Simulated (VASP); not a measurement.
All values below come from RPBE GGA, VASP's PBE PAW potentials (set 64) (plane waves; VASP 6.6.1).

The input files of a VASP run:

### POSCAR
```
CaO
1
    0.0000000000     2.3982838209     2.3982838209
    2.3982838209     0.0000000000     2.3982838209
    2.3982838209     2.3982838209     0.0000000000
Ca O
1 1
Direct
  0.0000000000   0.0000000000   0.0000000000
  0.5000000000   0.5000000000   0.5000000000
```

KPOINTS:
```
Automatic mesh
0
Gamma
9 9 9
0 0 0
```

INCAR:
```
ALGO=Normal
EDIFF=1E-7
ENCUT=520
GGA=RP
ISIF=2
ISMEAR=0
LASPH=.True.
LCHARG=.False.
LREAL=.False.
LWAVE=.False.
NELM=100
PREC=Accurate
SIGMA=0.05
SYSTEM=CaO
```

POTCAR, in this order: Ca_sv O (PBE.64 set). Program: vasp_std.

What will the output report for the number of irreducible k-points (NKPTS), largest plane-wave count, number of space-group operations, FFT grid (NGX, NGY, NGZ)?

```json
{
 "number of irreducible k-points (NKPTS)": "35",
 "largest_plane_wave_count": "751",
 "number_of_space_group_operations": "48",
 "FFT grid (NGX, NGY, NGZ)": "28 × 28 × 28"
}
```

The compound is CaO in the rock salt structure. This cell is one point of a volume scan, at 0.94 of the reference volume.
